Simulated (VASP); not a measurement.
# Si (a cell with a defect) in VASP: notebook

Runs on Si (a cell with a defect). Level: PBE. Tasks: single point.

All numbers are computed with VASP 6.6.1; they aren't measurements. Logs are shortened: lines on timing, memory, paths and dates and some standing lists are left out, and cuts for length are marked.

**1. The cell of the first run**

The cell holds a defect, 63 atoms: a = 10.860 Å, b = 10.860 Å, c = 10.860 Å, α = 90.00°, β = 90.00°, γ = 90.00°.

**2. Single point, PBE**

INCAR

```
  PREC = Accurate
  ENCUT = 520
  EDIFF = 1E-7
  ISMEAR = -1
  SIGMA = 0.05
  LREAL = Auto
  LASPH = T
  NELM = 80
  ALGO = Normal
  ISIF = 2
  LWAVE = F
  LCHARG = F
  GGA = PE
  NBANDS = 163
```

KPOINTS

```
regular mesh
0
Gamma
  1 1 1
```

POSCAR

```
Si
1.0
   10.8600000000      0.0000000000      0.0000000000
    0.0000000000     10.8600000000      0.0000000000
    0.0000000000      0.0000000000     10.8600000000
Si
63
Direct
    0.5010594843     -0.0089829650      0.0091944751
    0.6250484346      0.1250192449      0.1250306630
    0.7503982505      0.2502493554      0.0000220994
    0.8745785451      0.3755255985      0.1254813076
    0.7488737569     -0.0008290055      0.2496087477
    0.8744859116      0.1250518416      0.3759611418
    0.0016303867     -0.0008078269      0.0010355433
    0.1298889503      0.1202305709      0.1262860958
    0.2509388582      0.2484815838      0.0010355433
    0.3751926335      0.3750678637      0.1253008287
    0.4994981584      0.5012723757      0.0010653775
    0.6172456722      0.6328989871      0.1268895948
    0.7488732965      0.7506109576      0.0010447514
    0.8750550645      0.8749223757      0.1252949355
    0.2590561694     -0.0089563536      0.2511897790
    0.3749281768      0.1250268877      0.3751640884
    0.4999163904      0.2500302026      0.2500218232
    0.6236900552      0.3769358195      0.3737992634
    0.7458212707      0.5043047882      0.2486155617
    0.8732018416      0.6264107735      0.3738071823
    0.4995078269     -0.0008396869      0.4989653775
    0.6258611418      0.1250386740      0.6245899632
    0.7491879374      0.2515174033      0.4992963168
    0.8749092081      0.3751996317      0.6250177716
    0.7503992634      0.0002119705      0.7499668508
    0.8761226519      0.1247622468      0.8754612339
   -0.0001658379      0.4996977901     -0.0000011050
    0.1250511050      0.6250338858      0.1250124309
    0.2590339779      0.7490142726      0.0091473297
    0.3981307551      0.8518438306      0.1483105893
    0.0018569061      0.2482814917      0.2502792818
    0.1250941068      0.3756329650      0.3759793738
    0.2509444751      0.5012681400      0.2495958564
    0.3767836096      0.6329751381      0.3672497238
    0.6173312155      0.8733431860      0.3674184162
   -0.0001577348      0.0002223757      0.5005139042
    0.1253568140      0.1247622468      0.6262292818
    0.2499224678      0.2502553407      0.5005105893
    0.3753831492      0.3755506446      0.6246660221
    0.4984970534      0.5043512891      0.4958710866
    0.6236919890      0.6264143646      0.6232913444
    0.7458705341      0.7515992634      0.4959692449
    0.8746041436      0.8747493554      0.6247172192
    0.2509381215     -0.0008106814      0.7517315838
    0.3761885820      0.1202274401      0.8799906077
    0.5001817680      0.2482868324      0.7519478821
    0.6258665746      0.3756379374      0.8752005525
    0.7491876611      0.5009177716      0.7487046041
    0.8744860958      0.6242523941      0.8751674033
    0.0000844383      0.7501972376      0.2500215470
    0.1250618785      0.8752014733      0.3751789134
   -0.0013940147      0.5009148250      0.4993033149
    0.1250819521      0.6242449355      0.6245905157
    0.2509420810      0.7506173112      0.4989616022
    0.3751934622      0.8749175875      0.6251531308
    0.0000601289      0.2500524862      0.7501649171
    0.1253553407      0.3739825046      0.8754596685
    0.2499096685      0.4997000921      0.7499519337
    0.3749166667      0.6250415285      0.8751731123
    0.4999154696      0.7501953039      0.7501895948
    0.6250561694      0.8751917127      0.8751901473
    0.0018624309      0.7499487109      0.7519555249
    0.1298890424      0.8739447514      0.8799906998
```

Potentials or basis: VASP PAW PBE potentials, release 64 (Si).

Launch:

```console
$ cat potpaw_PBE.64/Si/POTCAR > POTCAR
$ mpirun -np 1 vasp_gam > vasp.out
```

OUTCAR:

```text
PREC = Accurate
   ENCUT = 520
   EDIFF = 1E-7
   ISMEAR = -1
   LREAL = Auto
   LASPH = T
   NELM = 80
   ISIF = 2
   GGA = PE

 ion  position               nearest neighbor table
   1  0.501  0.991  0.009-  61 2.35   2 2.35  45 2.40  30 2.41
   2  0.625  0.125  0.125-   5 2.35   1 2.35  17 2.35   3 2.35
   3  0.750  0.250  0.000-  47 2.35   4 2.35   2 2.35  26 2.36
   4  0.875  0.376  0.125-  27 2.35   3 2.35  31 2.38  19 2.39
   5  0.749  0.999  0.250-   2 2.35  14 2.35  35 2.35   6 2.37
   6  0.874  0.125  0.376-  36 2.35  23 2.35  31 2.36   5 2.37
   7  0.002  0.999  0.001-   8 2.35  63 2.35  14 2.35  26 2.36
   8  0.130  0.120  0.126-   7 2.35   9 2.35  31 2.38  15 2.40
   9  0.251  0.248  0.001-  45 2.35   8 2.35  10 2.35  57 2.36
  10  0.375  0.375  0.125-  17 2.35  33 2.35  11 2.35   9 2.35
  11  0.499  0.501  0.001-  59 2.35  10 2.35  12 2.35  47 2.37
  12  0.617  0.633  0.127-  13 2.35  11 2.35  19 2.38
  13  0.749  0.751  0.001-  61 2.35  14 2.35  12 2.35  49 2.37
  14  0.875  0.875  0.125-  50 2.35  13 2.35   5 2.35   7 2.35
  15  0.259  0.991  0.251-  51 2.35  16 2.35   8 2.40  30 2.41
  16  0.375  0.125  0.375-  21 2.35  15 2.35  17 2.35  38 2.35
  17  0.500  0.250  0.250-  10 2.35  18 2.35  16 2.35   2 2.35
[... 44 lines left out ...]
  62  0.002  0.750  0.752-  49 2.36  53 2.36  43 2.38  63 2.38
  63  0.130  0.874  0.880-   7 2.35  44 2.35  62 2.38  29 2.40

  LATTYP: Found a simple cubic cell.
 ALAT       =    10.8600000000

  Lattice vectors:

 A1 = (  10.8600000000,   0.0000000000,   0.0000000000)
 A2 = (   0.0000000000,  10.8600000000,   0.0000000000)
 A3 = (   0.0000000000,   0.0000000000,  10.8600000000)

Analysis of symmetry for initial positions (statically):
=====================================================================
 Subroutine PRICEL returns:
 Original cell was already a primitive cell.

 Routine SETGRP: Setting up the symmetry group for a
 simple cubic supercell.

 Subroutine GETGRP returns: Found  1 space group operations
 (whereof  1 operations were pure point group operations)
 out of a pool of 48 trial point group operations.

The static configuration has the point symmetry C_1 .

Analysis of symmetry for dynamics (positions and initial velocities):
=====================================================================
 Subroutine PRICEL returns:
 Original cell was already a primitive cell.

 Routine SETGRP: Setting up the symmetry group for a
 simple cubic supercell.

 Subroutine GETGRP returns: Found  1 space group operations
[... 205 lines left out ...]
   IBRION =     -1    ionic relax: 0-MD 1-quasi-New 2-CG
   NFREE  =      0    steps in history (QN), initial steepest desc. (CG)
   ISIF   =      2    stress and relaxation
   ISYM   =      2    0-nonsym 1-usesym 2-fastsym
   POTIM  = 0.5000    time-step for ionic-motion
   TEBEG  =    0.0;   TEEND  =   0.0 temperature during run
   PSTRESS=    0.0 pullay stress
   NELECT =     252.0000    total number of electrons
   NUPDOWN=      -1.0000    fix difference up-down
   EMIN   =  10.00;   EMAX   =-10.00  energy-range for DOS
   EFERMI =   0.00;   METHOD = LEGACY
   ISMEAR =    -1;   SIGMA  =   0.05  broadening in eV -4-tet -1-fermi 0-gaus
   EFERMI_NEDOS =   21; number of points for ismear=-14 and -15
   IALGO  =     38    algorithm
   IMIX   =      4    mixing-type and parameters
     AMIX     =   0.40;   BMIX     =  1.00
     AMIX_MAG =   1.60;   BMIX_MAG =  1.00
  volume/ion in A,a.u.               =      20.33       137.20
  Fermi-wavevector in a.u.,A,eV,Ry     =   0.952164  1.799329 12.335269  0.906617
  Thomas-Fermi vector in A             =   2.080702
   LORBIT       =      0    0 simple, 1 ext, 2 COOP (PROOUT), +10 PAW based schemes
   GGA     = PE    functional components
   LHFCALC =     F    Hartree Fock is set to
   AEXX    =    0.0000 exact exchange contribution
   IVDW    =     0    specifies the selected vdW correction
   LEPSILON=     F    determine dielectric tensor
   LRPA    =     F    only Hartree local field effects (RPA)
 non-spin polarized calculation
  energy-cutoff  :      520.00
  volume of cell :     1280.82
 maximum number of plane-waves:     17229
 NGX is ok and might be reduce to    84
   NGX = 41   NGY = 41   NGZ = 41

 number of electron     251.9999983 magnetization

 Free energy of the ion-electron system (eV)
  ---------------------------------------------------
  ext. energy  EPLUGINS =         0.00000000
  ---------------------------------------------------
  free energy    TOTEN  =      -332.00213739 eV

  energy without entropy =     -331.78914777  energy(sigma->0) =     -331.89564258

 E-fermi :   6.2415     XC(G=0):  -9.3420

 val. band max:        5.4339242228   @ k =   0.0000   0.0000   0.0000
 cond. band min:       6.2684504073   @ k =   0.0000   0.0000   0.0000
 fundamental gap:      0.8345261845
 Fermi energy:         6.2414846393

 k-point     1 :       0.0000    0.0000    0.0000
  band No.  band energies     occupation
      1      -6.1911      2.00000
      2      -5.1379      2.00000
      3      -5.1378      2.00000
      4      -5.1321      2.00000
      5      -5.1320      2.00000
      6      -5.1153      2.00000
[... 130 lines left out ...]
    137       6.9261      0.00000
    138       6.9408      0.00000
 [bands above 138 left out]

------------------------ aborting loop because EDIFF is reached ----------------------------------------

  FORCE on cell =-STRESS in cart. coord.  units (eV):
  Direction    XX          YY          ZZ          XY          YZ          ZX
  --------------------------------------------------------------------------------------
  -------------------------------------------------------------------------------------
  Total       12.7079686     12.6398311     12.6786729      2.4143378      2.4389041     -2.3903709
  in kB       15.8963435     15.8111107     15.8596976      3.0200848      3.0508146     -2.9901047
  external PRESSURE =      15.8557173 kB  Pullay stress =       0.0000000 kB

 VOLUME and BASIS-vectors are now :
 -----------------------------------------------------------------------------
  energy-cutoff  :      520.00
  volume of cell :     1280.82
      direct lattice vectors                 reciprocal lattice vectors
    10.860000000  0.000000000  0.000000000     0.092081031  0.000000000  0.000000000
     0.000000000 10.860000000  0.000000000     0.000000000  0.092081031  0.000000000
     0.000000000  0.000000000 10.860000000     0.000000000  0.000000000  0.092081031

 POSITION                                       TOTAL-FORCE (eV/Angst)
 -----------------------------------------------------------------------------------
      5.44151     10.76245      0.09985         0.015200      0.054355     -0.053759
      6.78803      1.35771      1.35783         0.000198     -0.003998      0.008638
      8.14933      2.71771      0.00024         0.010664     -0.000114      0.000134
      9.49792      4.07821      1.36273         0.004114     -0.004873      0.006918
      8.13277     10.85100      2.71075         0.004055     -0.002424     -0.003841
      9.49692      1.35806      4.08294        -0.003025     -0.002708      0.003244
[... 55 lines left out ...]
      0.02023      8.14444      8.16624         0.001119     -0.007709      0.001138
      1.41060      9.49104      9.55670        -0.015144     -0.000649     -0.014921
 -----------------------------------------------------------------------------------
    total drift:                               -0.009301      0.018463      0.000269

  FREE ENERGIE OF THE ION-ELECTRON SYSTEM (eV)
  ---------------------------------------------------
  free  energy   TOTEN  =      -332.0021373938 eV

  energy  without entropy=     -331.7891477734  energy(sigma->0) =     -331.89564258
```

Run time: 11 min. Hardware: 1 thread of Intel Xeon Platinum 8488C (Sapphire Rapids), shared host; peak memory 0.99 GiB.

What came out:

```yaml
Free_energy: -332.0021 eV
Pressure: 1.6 GPa
Largest_force: 0.246 eV/Å
Band_gap_on_the_k_mesh: zero (filled and empty bands touch)
```

Forces on the atoms (eV/Å):
```
Si   0.015  0.054 -0.054
Si   0.000 -0.004  0.009
Si   0.011  0.000  0.000
Si   0.004 -0.005  0.007
Si   0.004 -0.002 -0.004
Si  -0.003 -0.003  0.003
Si   0.000 -0.003  0.003
Si  -0.015  0.015  0.000
Si   0.003  0.001  0.003
Si   0.003 -0.002  0.002
Si  -0.003 -0.005  0.001
Si   0.041 -0.041  0.009
Si   0.005  0.003  0.002
Si   0.001 -0.004  0.002
Si  -0.054  0.054  0.015
Si   0.010 -0.004 -0.001
Si  -0.005 -0.001  0.004
Si   0.002 -0.004  0.001
Si   0.017 -0.018  0.005
Si   0.003 -0.002  0.002
Si  -0.003 -0.003  0.003
Si   0.003 -0.002 -0.003
Si   0.005 -0.007  0.005
Si   0.003 -0.004  0.002
Si   0.011  0.002  0.001
Si   0.002  0.001  0.000
Si  -0.001 -0.012  0.000
Si   0.003 -0.001  0.009
Si  -0.055 -0.015 -0.055
Si  -0.142  0.141 -0.142
Si   0.001 -0.001  0.008
Si   0.004  0.004  0.004
Si   0.002 -0.005 -0.003
Si   0.010 -0.040  0.040
Si   0.040 -0.010  0.040
Si   0.001  0.001  0.010
Si  -0.001  0.001  0.002
Si   0.000  0.000  0.009
Si   0.006 -0.006  0.005
Si   0.005 -0.017  0.016
Si   0.002 -0.002  0.003
Si   0.018 -0.005  0.018
Si   0.008 -0.005  0.007
Si   0.004 -0.003  0.000
Si   0.001  0.015 -0.015
Si   0.007 -0.001  0.001
Si   0.004  0.004  0.004
Si   0.005 -0.005  0.006
Si  -0.002 -0.003  0.003
Si   0.006  0.004  0.003
Si   0.003 -0.011 -0.001
Si   0.007 -0.006  0.004
Si   0.003 -0.002 -0.002
Si   0.003  0.003  0.004
Si   0.003 -0.004  0.000
Si   0.006 -0.001  0.009
Si  -0.001 -0.002  0.000
Si  -0.002 -0.012  0.000
Si   0.010 -0.001  0.002
Si   0.000  0.002  0.007
Si   0.000 -0.011  0.002
Si   0.001 -0.008  0.001
Si  -0.015 -0.001 -0.015
```

Stress tensor (GPa, compression positive):
```
 1.59  0.30 -0.30
 0.30  1.58  0.31
-0.30  0.31  1.59
```

Levels at points of the mesh, in eV from the Fermi level:
```tsv
k point	band 121	band 122	band 123	band 124	band 125	band 126	band 127	band 128	band 129	band 130
(0.00, 0.00, 0.00)	-1.65	-1.65	-0.84	-0.84	-0.81	0.03	0.03	0.07	0.19	0.19
```

Caveat: the k points lie up to 0.58 Å⁻¹ apart.

**3. Single point, PBE**

INCAR

```
SYSTEM = Si
  PREC = Accurate
  ENCUT = 520
  EDIFF = 1E-6
  ISMEAR = -1
  SIGMA = 0.05
  LREAL = Auto
  LASPH = .TRUE.
  NELM = 100
  ALGO = Normal
  ISIF = 2
  LWAVE = .FALSE.
  LCHARG = .TRUE.
  GGA = PE
  LELF = .TRUE.
  LVHAR = .TRUE.
  NBANDS = 163
```

KPOINTS

```
Automatic mesh
0
G
  1 1 1
  0 0 0
```

POSCAR

```
Si
1.0
   10.8600000000      0.0000000000      0.0000000000
    0.0000000000     10.8600000000      0.0000000000
    0.0000000000      0.0000000000     10.8600000000
Si
63
Direct
    0.5019057090     -0.0143248619      0.0144930018
    0.6255891344      0.1247543278      0.1251140884
    0.7507358195      0.2500114180     -0.0005007366
    0.8736441068      0.3764439227      0.1254140884
    0.7497011971     -0.0000948435      0.2501965009
    0.8749275322      0.1256562615      0.3762285451
    0.0029632597     -0.0015337937      0.0017176796
    0.1326365562      0.1174635359      0.1277239411
    0.2516418048      0.2471279926      0.0017183241
    0.3752371087      0.3749673112      0.1253240331
    0.5001025783      0.5004124309      0.0002760589
    0.6113035912      0.6388162063      0.1249965930
    0.7497035912      0.7499787293      0.0002656538
    0.8751359116      0.8748556169      0.1253187845
    0.2643835175     -0.0143057090      0.2520181400
    0.3750315838      0.1247615101      0.3756837937
    0.4999506446      0.2497738490      0.2500364641
    0.6230819521      0.3781587477      0.3731674954
    0.7427997238      0.5073042357      0.2470465930
    0.8719562615      0.6269988950      0.3731777164
    0.5001127993     -0.0000994475      0.4997765193
    0.6261523020      0.1256452118      0.6250132597
    0.7489091160      0.2524087477      0.4989965930
    0.8747995396      0.3752906077      0.6248845304
    0.7507352670      0.0006926335      0.7501610497
    0.8772359116      0.1242539595      0.8759273481
    0.0000500000      0.4993408840     -0.0005293738
    0.1252965930      0.6244708103      0.1250964088
    0.2643649171      0.7481368324      0.0144558011
    0.4161443831      0.8337558011      0.1663254144
    0.0022438306      0.2478643646      0.2502386740
    0.1244666667      0.3751636280      0.3762472376
    0.2501792818      0.5004084715      0.2501827808
    0.3749002762      0.6389031308      0.3612804788
    0.6113985267      0.8751749540      0.3614680479
    0.0000582873      0.0007058011      0.5008265193
    0.1258447514      0.1242552486      0.6273222836
    0.2494186924      0.2500182320      0.5008265193
    0.3753383978      0.3764720994      0.6237029466
    0.4969533149      0.5073532228      0.4928266114
    0.6230859116      0.6270032228      0.6220258748
    0.7428527624      0.7531270718      0.4929306630
    0.8736733886      0.8747733886      0.6237616022
    0.2516406998     -0.0015360958      0.7530435543
    0.3776458564      0.1174654696      0.8827115101
    0.5001582873      0.2478735727      0.7523129834
    0.6261582873      0.3751672192      0.8745498158
    0.7489086556      0.5011733886      0.7477700737
    0.8749283610      0.6239423573      0.8745207182
    0.0003180479      0.7501373849      0.2500359116
    0.1253065378      0.8750730203      0.3756976980
   -0.0023079190      0.5011719153      0.4990013812
    0.1244554328      0.6239344383      0.6250139963
    0.2501797422      0.7499850829      0.4997769797
    0.3752376611      0.8748515654      0.6252127072
    0.0001261510      0.2499593923      0.7502120626
    0.1258420810      0.3728446593      0.8759234807
    0.2494031308      0.4993406077      0.7501444751
    0.3750197053      0.6244772560      0.8753947514
    0.4999497238      0.7501353591      0.7504023020
    0.6255963168      0.8750642726      0.8754114180
    0.0022529466      0.7499418969      0.7523288214
    0.1326394107      0.8724616022      0.8827186924
```

Potentials or basis: VASP PAW PBE potentials, release 64 (Si).

Launch:

```console
$ cat potpaw_PBE.64/Si/POTCAR > POTCAR
$ mpirun -np 1 vasp_gam > vasp.out
```

Wall time 8.2 min (1 thread of Intel Xeon Platinum 8488C (Sapphire Rapids), shared host); peak memory 1 GiB.

The run converged. Its results:

- Free energy: -331.8888 eV
- Pressure: 1.1 GPa
- Largest force: 0.184 eV/Å
- Band gap on the k mesh: zero (filled and empty bands touch)

Forces in eV/Å, atoms in the order of the input:
```
Si   0.017  0.017 -0.018
Si   0.005  0.000  0.008
Si   0.010 -0.001 -0.003
Si  -0.001  0.001  0.004
Si   0.006  0.003  0.001
Si   0.001  0.004  0.006
Si   0.010 -0.007  0.006
Si  -0.001  0.001  0.006
Si   0.007 -0.010  0.006
Si   0.003 -0.002  0.002
Si   0.000 -0.007 -0.003
Si   0.011 -0.012  0.000
Si   0.007  0.001 -0.002
Si   0.001 -0.004  0.002
Si  -0.018  0.018  0.018
Si   0.008  0.000  0.005
Si   0.000 -0.009  0.003
Si  -0.005  0.001 -0.005
Si   0.000 -0.001 -0.009
Si  -0.001  0.005 -0.004
Si   0.001  0.002  0.005
Si   0.006  0.004  0.001
Si   0.000  0.003  0.000
Si   0.003 -0.004  0.002
Si   0.008  0.004  0.001
Si   0.006  0.000  0.000
Si   0.001 -0.010 -0.004
Si  -0.001 -0.005  0.007
Si  -0.018 -0.017 -0.018
Si  -0.108  0.105 -0.106
Si   0.004 -0.003  0.007
Si  -0.004  0.000  0.005
Si  -0.003 -0.007  0.000
Si   0.000 -0.011  0.010
Si   0.012 -0.001  0.011
Si   0.001  0.003  0.008
Si   0.000  0.000  0.006
Si  -0.002  0.000  0.009
Si   0.004  0.002 -0.001
Si  -0.009  0.000  0.000
Si  -0.005  0.005 -0.001
Si   0.000  0.010  0.001
Si  -0.001 -0.003 -0.001
Si   0.007 -0.007  0.010
Si   0.006  0.001  0.000
Si   0.007 -0.003  0.003
Si   0.005  0.000 -0.004
Si   0.000  0.000 -0.003
Si   0.000 -0.006 -0.003
Si   0.008  0.000  0.003
Si  -0.001 -0.008  0.006
Si  -0.003 -0.001  0.000
Si  -0.004 -0.006  0.001
Si  -0.001  0.001  0.006
Si   0.003 -0.003  0.000
Si   0.005 -0.003  0.007
Si   0.000 -0.006  0.000
Si  -0.004 -0.009  0.001
Si   0.008 -0.005 -0.001
Si   0.002  0.000  0.007
Si   0.005 -0.008 -0.001
Si   0.004 -0.007  0.004
Si  -0.001 -0.006 -0.001
```

Stress tensor (GPa, compression positive):
```
 1.13  0.65 -0.65
 0.65  1.12  0.65
-0.65  0.65  1.13
```

Levels at points of the mesh, in eV from the Fermi level:
```
           k point  band 121  band 122  band 123  band 124  band 125  band 126  band 127  band 128  band 129  band 130
(0.00, 0.00, 0.00)     -1.49     -1.49     -0.86     -0.86     -0.71      0.01      0.01      0.18      0.22      0.22
```

Caveat: the k points lie up to 0.58 Å⁻¹ apart.
